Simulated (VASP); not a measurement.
# BeAl (P-6m2) in VASP: a series of runs

One crystal, BeAl, is run at these levels: PBE, LDA, PBE+D3; tasks: relaxation of cell and atoms, relaxation of the atoms, atomic charges.

Program: VASP 6.6.1. These are calculated values, not measurements. Logs are shortened: lines on timing, memory, paths and dates and some standing lists are left out, and cuts for length are marked.

**1. The crystal as given**

Symmetry: P-6m2, No. 187, hexagonal system. The conventional cell has a = 2.716 Å, b = 2.716 Å, c = 4.019 Å, α = 90.00°, β = 90.00°, γ = 120.00°. Around Be (site symmetry -6m2) lie 6 Al at 2.55 Å and 6 Be at 2.72 Å. Al (site symmetry -6m2) has 6 Be at 2.55 Å and 6 Al at 2.72 Å as nearest neighbours.

The cell was built by a generator and needn't be a form met in nature.

**2. Relaxation of cell and atoms, PBE**

INCAR reads:

```
SYSTEM = BeAl
PREC = Accurate ; ENCUT = 600
EDIFF = 1E-6 ; ISMEAR = 1
SIGMA = 0.2 ; LREAL = .FALSE.
LASPH = .TRUE. ; NELM = 100
ALGO = Normal ; ISIF = 3
LWAVE = .FALSE. ; LCHARG = .FALSE.
GGA = PE ; IBRION = 2
NSW = 60 ; EDIFFG = -0.01
```

KPOINTS reads:

```
Automatic mesh
0
G
  11 11 7
  0 0 0
```

POSCAR reads:

```
BeAl
1.0
    2.7158600000      0.0000000000      0.0000000000
   -1.3579300000      2.3520000000      0.0000000000
    0.0000000000      0.0000000000      4.0190700000
Be Al
1 1
Direct
    0.0000000000      0.0000000000      0.0000000000
    0.3333300000      0.6666700000      0.5000000000
```

Potentials or basis: VASP PAW PBE potentials, release 64 (Be, Al).

On the command line:

```sh
> cat potpaw_PBE.64/Be/POTCAR potpaw_PBE.64/Al/POTCAR > POTCAR
> mpirun -np 1 vasp_std > vasp.out
```

OUTCAR:

```text
SYSTEM = BeAl
   PREC = Accurate
   ENCUT = 600
   EDIFF = 1E-6
   ISMEAR = 1
   LREAL = .FALSE.
   LASPH = .TRUE.
   NELM = 100
   ISIF = 3
   GGA = PE
   IBRION = 2
   NSW = 60
   EDIFFG = -0.01

 ion  position               nearest neighbor table
   1  0.000  0.000  0.000-   2 2.55   2 2.55   2 2.55   2 2.55   2 2.55   2 2.55
   2  0.333  0.667  0.500-   1 2.55   1 2.55   1 2.55   1 2.55   1 2.55   1 2.55

  LATTYP: Found a hexagonal cell.
 ALAT       =     2.7158600000
 C/A-ratio  =     1.4798516860

  Lattice vectors:

 A1 = (   2.7158600000,   0.0000000000,   0.0000000000)
 A2 = (  -1.3579300000,   2.3520000000,   0.0000000000)
 A3 = (   0.0000000000,   0.0000000000,   4.0190700000)

Analysis of symmetry for initial positions (statically):
=====================================================================
 Subroutine PRICEL returns:
 Original cell was already a primitive cell.

 Routine SETGRP: Setting up the symmetry group for a
 hexagonal supercell.

 Subroutine GETGRP returns: Found  4 space group operations
 (whereof  4 operations were pure point group operations)
 out of a pool of 24 trial point group operations.

The static configuration has the point symmetry C_2v.

Analysis of symmetry for dynamics (positions and initial velocities):
=====================================================================
 Subroutine PRICEL returns:
 Original cell was already a primitive cell.

 Routine SETGRP: Setting up the symmetry group for a
 hexagonal supercell.

 Subroutine GETGRP returns: Found  4 space group operations
 (whereof  4 operations were pure point group operations)
 out of a pool of 24 trial point group operations.

The dynamic configuration has the point symmetry C_2v.

 Subroutine INISYM returns: Found  4 space group operations
 (whereof  4 operations are pure point group operations),
 and found     1 'primitive' translations

----------------------------------------------------------------------------------------

                                     Primitive cell

  volume of cell :      25.6726

  direct lattice vectors                    reciprocal lattice vectors
     2.715860000  0.000000000  0.000000000     0.368207492  0.212585034  0.000000000
    -1.357930000  2.352000000  0.000000000     0.000000000  0.425170068  0.000000000
     0.000000000  0.000000000  4.019070000     0.000000000  0.000000000  0.248813780

  length of vectors
     2.715860000  2.715856750  4.019070000     0.425169559  0.425170068  0.248813780

  position of ions in fractional coordinates (direct lattice)
     0.000000000  0.000000000  0.000000000
     0.333330000  0.666670000  0.500000000

  ion indices of the primitive-cell ions
   primitive index   ion index
                 1           1
                 2           2

----------------------------------------------------------------------------------------

 KPOINTS: Automatic mesh

Automatic generation of k-mesh.
 Grid dimensions read from file:
 generate k-points for:   11   11    7

 Generating k-lattice:

  Cartesian coordinates                     Fractional coordinates (reciprocal lattice)
     0.033473408  0.019325912  0.000000000     0.090909091  0.000000000  0.000000000
     0.000000000  0.038651824  0.000000000     0.000000000  0.090909091  0.000000000
     0.000000000  0.000000000  0.035544826     0.000000000  0.000000000  0.142857143

  Length of vectors
     0.038651778  0.038651824  0.035544826

  Shift w.r.t. Gamma in fractional coordinates (k-lattice)
     0.000000000  0.000000000  0.000000000

 Subroutine IBZKPT returns following result:
 ===========================================

 Found    144 irreducible k-points:

 Following reciprocal coordinates:
            Coordinates               Weight
  0.000000  0.000000  0.000000      1.000000
  0.090909  0.000000  0.000000      4.000000
 -0.090909  0.090909  0.000000      2.000000
  0.181818  0.000000  0.000000      4.000000
 -0.181818  0.181818  0.000000      2.000000
  0.272727  0.000000  0.000000      4.000000
[... 16 lines left out ...]
  0.454545  0.090909  0.000000      4.000000
  0.454545  0.454545  0.000000      2.000000
 [... further k-points ...]
   k-points           NKPTS =    144   k-points in BZ     NKDIM =    144   number of bands    NBANDS=      6
   number of dos      NEDOS =    301   number of ions     NIONS =      2
   total plane-waves  NPLWV =  18432
   dimension x,y,z NGX =    24 NGY =   24 NGZ =   32
   dimension x,y,z NGXF=    48 NGYF=   48 NGZF=   64
   ions per type =               1   1
   NGX,Y,Z   is equivalent  to a cutoff of  14.69, 14.69, 13.24 a.u.
   NGXF,Y,Z  is equivalent  to a cutoff of  29.38, 29.38, 26.47 a.u.
 SYSTEM =  BeAl
   PREC   = accura    normal or accurate (medium, high low for compatibility)
   ISTART =      0    job   : 0-new  1-cont  2-samecut
   ICHARG =      2    charge: 1-file 2-atom 10-const
   ISPIN  =      1    spin polarized calculation?
   LNONCOLLINEAR =      F non collinear calculations
   LSORBIT =      F    spin-orbit coupling
   LASPH  =      T    aspherical Exc in radial PAW
   ENCUT  =  600.0 eV  44.10 Ry    6.64 a.u.   5.42  5.42  8.03*2*pi/ulx,y,z
   NELM   =    100;   NELMIN=  2; NELMDL= -5     # of ELM steps
   EDIFF  = 0.1E-05   stopping-criterion for ELM
   LREAL  =      F    real-space projection
   EDIFFG = -.1E-01   stopping-criterion for IOM
   NSW    =     60    number of steps for IOM
   IBRION =      2    ionic relax: 0-MD 1-quasi-New 2-CG
   NFREE  =      1    steps in history (QN), initial steepest desc. (CG)
   ISIF   =      3    stress and relaxation
   ISYM   =      2    0-nonsym 1-usesym 2-fastsym
   POTIM  = 0.5000    time-step for ionic-motion
   TEBEG  =    0.0;   TEEND  =   0.0 temperature during run
   PSTRESS=    0.0 pullay stress
   NELECT =       5.0000    total number of electrons
   NUPDOWN=      -1.0000    fix difference up-down
   EMIN   =  10.00;   EMAX   =-10.00  energy-range for DOS
   EFERMI =   0.00;   METHOD = LEGACY
   ISMEAR =     1;   SIGMA  =   0.20  broadening in eV -4-tet -1-fermi 0-gaus
   EFERMI_NEDOS =   21; number of points for ismear=-14 and -15
   IALGO  =     38    algorithm
   IMIX   =      4    mixing-type and parameters
     AMIX     =   0.40;   BMIX     =  1.00
     AMIX_MAG =   1.60;   BMIX_MAG =  1.00
  volume/ion in A,a.u.               =      12.84        86.62
  Fermi-wavevector in a.u.,A,eV,Ry     =   0.948946  1.793248 12.252021  0.900498
  Thomas-Fermi vector in A             =   2.077182
   LORBIT       =      0    0 simple, 1 ext, 2 COOP (PROOUT), +10 PAW based schemes
   GGA     = PE    functional components
   LHFCALC =     F    Hartree Fock is set to
   AEXX    =    0.0000 exact exchange contribution
   IVDW    =     0    specifies the selected vdW correction
   LEPSILON=     F    determine dielectric tensor
   LRPA    =     F    only Hartree local field effects (RPA)
 conjugate gradient relaxation of ions
 non-spin polarized calculation
 Methfessel and Paxton  Order N= 1 SIGMA  =   0.20
  energy-cutoff  :      600.00
  volume of cell :       25.67
 maximum number of plane-waves:       880
 NGX is ok and might be reduce to    24
   NGX = 11   NGY = 11   NGZ = 17

--------------------------------------- Ionic step        1  -------------------------------------------

 number of electron       5.0000000 magnetization

 Free energy of the ion-electron system (eV)
  ---------------------------------------------------
  ext. energy  EPLUGINS =         0.00000000
  ---------------------------------------------------
  free energy    TOTEN  =        -6.84530290 eV

  energy without entropy =       -6.84578950  energy(sigma->0) =       -6.84546510

------------------------ aborting loop because EDIFF is reached ----------------------------------------

  FORCE on cell =-STRESS in cart. coord.  units (eV):
  Direction    XX          YY          ZZ          XY          YZ          ZX
  --------------------------------------------------------------------------------------
  -------------------------------------------------------------------------------------
  Total        0.0543660      0.0543655     -0.1771620     -0.0000003      0.0000000      0.0000000
  in kB        3.3928755      3.3928413    -11.0563283     -0.0000202      0.0000000      0.0000000
  external PRESSURE =      -1.4235372 kB  Pullay stress =       0.0000000 kB
[... 57 lines left out ...]
  energy  without entropy=       -6.8473241924  energy(sigma->0) =       -6.84631846

--------------------------------------- Ionic step        3  -------------------------------------------

 number of electron       5.0000000 magnetization

 Free energy of the ion-electron system (eV)
  ---------------------------------------------------
  ext. energy  EPLUGINS =         0.00000000
  ---------------------------------------------------
  free energy    TOTEN  =        -6.84582707 eV

  energy without entropy =       -6.84750552  energy(sigma->0) =       -6.84638655

 E-fermi :   7.2686     XC(G=0): -10.1774

 val. band max:        7.1624438953   @ k =  -0.1818  -0.4545   0.4286
 cond. band min:       7.3733989285   @ k =  -0.4545   0.2727   0.0000
 fundamental gap:      0.2109550332
 Fermi energy:         7.2685886619

 k-point     1 :       0.0000    0.0000    0.0000
  band No.  band energies     occupation
      1      -3.8220      2.00000
      2       3.6186      2.00000
      3       6.0836      2.00000
      4      16.8945      0.00000
      5      16.8946      0.00000
      6      20.8851      0.00000

 k-point     2 :       0.0909    0.0000    0.0000
  band No.  band energies     occupation
      1      -3.6142      2.00000
      2       3.8213      2.00000
      3       6.2369      2.00000
      4      15.4085      0.00000
      5      16.2059      0.00000
      6      19.7907      0.00000
[... 190 lines left out ...]
 k-point    24 :       0.4545    0.4545    0.0000
  band No.  band energies     occupation
      1       2.2779      2.00000
      2       2.6181      2.00000
      3       8.8365     -0.00000
      4      10.2804     -0.00000
      5      11.3333      0.00000
      6      11.3764      0.00000

 [... further k-points ...]

------------------------ aborting loop because EDIFF is reached ----------------------------------------

  FORCE on cell =-STRESS in cart. coord.  units (eV):
  Direction    XX          YY          ZZ          XY          YZ          ZX
  --------------------------------------------------------------------------------------
  -------------------------------------------------------------------------------------
  Total        0.0119300      0.0119300      0.0096982     -0.0000000      0.0000000      0.0000000
  in kB        0.7459981      0.7459937      0.6064370     -0.0000017      0.0000000      0.0000000
  external PRESSURE =       0.6994763 kB  Pullay stress =       0.0000000 kB
[... 17 lines left out ...]
  FREE ENERGIE OF THE ION-ELECTRON SYSTEM (eV)
  ---------------------------------------------------
  free  energy   TOTEN  =        -6.8458270683 eV

  energy  without entropy=       -6.8475055191  energy(sigma->0) =       -6.84638655

 reached required accuracy - stopping structural energy minimisation
```

It took 13 s on 1 thread of Intel Xeon 6975P-C (Granite Rapids), shared host; peak memory 0.16 GiB.

Results:

```
Free energy                            : -6.8458 eV
Relaxed volume                         : 12.81 Å³/atom
Relaxed cell                           : a = 2.720 Å, b = 2.720 Å, c = 3.999 Å, α = 90.00°, β = 90.00°, γ = 120.00°
Space group after relaxing (to 0.05 Å) : P-6m2 (No. 187)
Energy gained by relaxing              : 0.3 meV/atom
Ionic steps                            : 3
Pressure after relaxing                : 0.1 GPa
Band gap on the k mesh                 : none (metal or under the smearing width)
```

Step by step:
```csv
step,energy change (eV),largest force (eV/Å),pressure (GPa),volume (Å³)
1,0.0000,0.0000,-0.14,25.67
2,-0.0005,0.0000,0.03,25.63
3,-0.0005,0.0000,0.07,25.62
```

Final structure:
```xyz
2
Lattice="2.7201 0.0000 0.0000 -1.3600 2.3557 0.0000 0.0000 0.0000 3.9987" Properties=species:S:1:pos:R:3 pbc="T T T"
Be    2.7201    0.0000    0.0000
Al    0.0000    1.5704    1.9994
```

**3. Relaxation of the atoms, LDA**

INCAR reads:

```
  PREC = Accurate
  ENCUT = 520
  EDIFF = 1E-6
  ISMEAR = 1
  SIGMA = 0.2
  LREAL = F
  LASPH = T
  NELM = 60
  ALGO = Normal
  ISIF = 2
  LWAVE = F
  LCHARG = F
  IBRION = 2
  NSW = 40
  EDIFFG = -0.01
```

KPOINTS reads:

```
Automatic mesh
0
Gamma
  11 11 7
```

POSCAR is that of step 2.

Potentials or basis: VASP PAW LDA potentials, release 64 (Be, Al).

On the command line:

```sh
> cat potpaw_LDA.64/Be/POTCAR potpaw_LDA.64/Al/POTCAR > POTCAR
> mpirun -np 1 vasp_std > vasp.out
```

Wall time 7.7 s (1 thread of Intel Xeon 6975P-C (Granite Rapids), shared host); peak memory 0.14 GiB.

It converged, with:

| Item | Value |
| --- | --- |
| Free energy | -7.6816 eV |
| Pressure after relaxing | -3.9 GPa |
| Band gap on the k mesh | none (metal or under the smearing width) |

Stress tensor (GPa, compression positive):
```
-3.39  0.00  0.00
 0.00 -3.39  0.00
 0.00  0.00 -4.78
```

Final structure:
```xyz
2
Lattice="2.7159 0.0000 0.0000 -1.3579 2.3520 0.0000 0.0000 0.0000 4.0191" Properties=species:S:1:pos:R:3 pbc="T T T"
Be    0.0000    0.0000    0.0000
Al    0.0000    1.5680    2.0095
```

Levels at points of the mesh, in eV from the Fermi level:
| k point | band 1 | band 2 | band 3 | band 4 | band 5 | band 6 |
| --- | --- | --- | --- | --- | --- | --- |
| (0.00, 0.00, 0.00) | -11.04 | -3.70 | -1.25 | 9.53 | 9.53 | 13.57 |

Caveat: the relaxation stopped at its first step, so nothing moved.

[end of part 1 of 2]
